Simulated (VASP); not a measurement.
Given:

```yaml
crystal:
  lattice:
    - [4.08557, 0.00000, 0.00000]
    - [-2.04278, 3.53821, 0.00000]
    - [0.00000, 0.00000, 22.81141]
  atoms:
    - { symbol: In, position: [0.66667, 0.33333, 0.43811] }
    - { symbol: In, position: [0.66667, 0.33333, 0.56189] }
    - { symbol: Se, position: [0.33333, 0.66667, 0.38206] }
    - { symbol: Se, position: [0.33333, 0.66667, 0.61794] }
```

These are PBE GGA, VASP's PBE PAW potentials (set 64) (plane waves; VASP 6.6.1) values and carry that method's errors. Run with 400 eV cut-off, 6×6×1 Γ-centred mesh, Gaussian smearing of 0.050 eV, potentials In_d Se.

The cell holds a wide vacuum, so values per volume refer to the whole cell.

Q: Estimate the energy per atom (σ→0).

A: 
```json
{
 "energy per atom (σ→0)": "-3.553 eV/atom"
}
```

Only differences to runs with the same potentials and settings are physical.

The cell is a sheet with vacuum, built from a generated structure.
